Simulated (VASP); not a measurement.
Computed with PBE GGA, VASP's PBE PAW potentials (set 64) (plane waves; VASP).

Input for VASP

KPOINTS:
```
Automatic mesh
0
Gamma
10 10 10
0 0 0
```

**POSCAR**
```
Ca
2.8199560
  0.0000000000   1.0000000000   0.9723758101
  0.9918757598   0.0000000000   0.9723758101
  0.9918757598   1.0000000000   0.0000000000
Ca
1
Cart
  0.0000000000   0.0000000000   0.0000000000
```

**INCAR**
```
ALGO=Normal
EDIFF=1E-6
ENCUT=400   ! plane-wave cut-off (eV)
ISMEAR=1   ! Methfessel-Paxton
NELM=100
ISIF=2   ! forces and stress, cell fixed
SYSTEM=Ca
LREAL=.FALSE.   ! projection in real space or not
LCHARG=.FALSE.
SIGMA=0.1   ! width (eV)
GGA=PE   ! PBE
LWAVE=.FALSE.
PREC=Accurate
LASPH=.TRUE.   ! aspherical one-centre terms
```

POTCAR, in this order: Ca_sv (PBE.64 set). Program: vasp_std.

The run wrote:

File OSZICAR:
```
       N       E                     dE             d eps       ncg     rms          rms(c)
DAV:   1     0.539945622747E+02    0.53995E+02   -0.45180E+03  3086   0.823E+02
DAV:   2    -0.793910234799E+00   -0.54788E+02   -0.54564E+02  3199   0.211E+02
DAV:   3    -0.190013313770E+01   -0.11062E+01   -0.10941E+01  4787   0.306E+01
DAV:   4    -0.193805896040E+01   -0.37926E-01   -0.37902E-01  4570   0.446E+00
DAV:   5    -0.193881288678E+01   -0.75393E-03   -0.75355E-03  5130   0.405E-01    0.224E+00
DAV:   6    -0.193237960550E+01    0.64333E-02   -0.11225E-02  4188   0.132E+00    0.137E+00
DAV:   7    -0.193072871527E+01    0.16509E-02   -0.16538E-02  4175   0.176E+00    0.102E-01
DAV:   8    -0.193032779299E+01    0.40092E-03   -0.20929E-03  4000   0.479E-01    0.209E-02
DAV:   9    -0.193034128821E+01   -0.13495E-04   -0.12254E-04  4551   0.870E-02    0.485E-03
DAV:  10    -0.193034157300E+01   -0.28478E-06   -0.71222E-06  4578   0.296E-02
   1 F= -.19303416E+01 E0= -.19304693E+01  d E =0.383274E-03
```

### OUTCAR
```
------------------------ aborting loop because EDIFF is reached ----------------------------------------
  FORCE on cell =-STRESS in cart. coord.  units (eV):
  Direction    XX          YY          ZZ          XY          YZ          ZX
  --------------------------------------------------------------------------------------
  Total       -0.1223203     -0.1417492     -0.0830020      0.0000000      0.0000000      0.0000000
  in kB       -4.5306506     -5.2502846     -3.0743315      0.0000000      0.0000000      0.0000000
  external PRESSURE =      -4.2850889 kB  Pullay stress =       0.0000000 kB
  volume of cell :       43.26
      direct lattice vectors                 reciprocal lattice vectors
     0.000000000  2.819956000  2.742057000    -0.178760020  0.177307731  0.182344860
     2.797046000  0.000000000  2.742057000     0.178760020 -0.177307731  0.182344860
     2.797046000  2.819956000  0.000000000     0.178760020  0.177307731 -0.182344860
 POSITION                                       TOTAL-FORCE (eV/Angst)
 -----------------------------------------------------------------------------------
      0.00000      0.00000      0.00000         0.000000      0.000000      0.000000
 -----------------------------------------------------------------------------------
    total drift:                               -0.000000     -0.000000     -0.000000
  FREE ENERGIE OF THE ION-ELECTRON SYSTEM (eV)
  ---------------------------------------------------
  free  energy   TOTEN  =        -1.9303415730 eV

  energy  without entropy=       -1.9307248471  energy(sigma->0) =       -1.93046933
```
(Selected blocks of OUTCAR.)

The compound is Ca in the fcc structure. The cell was not relaxed at this level; the lattice is strained from cubic to face-centred orthorhombic (Fmmm).
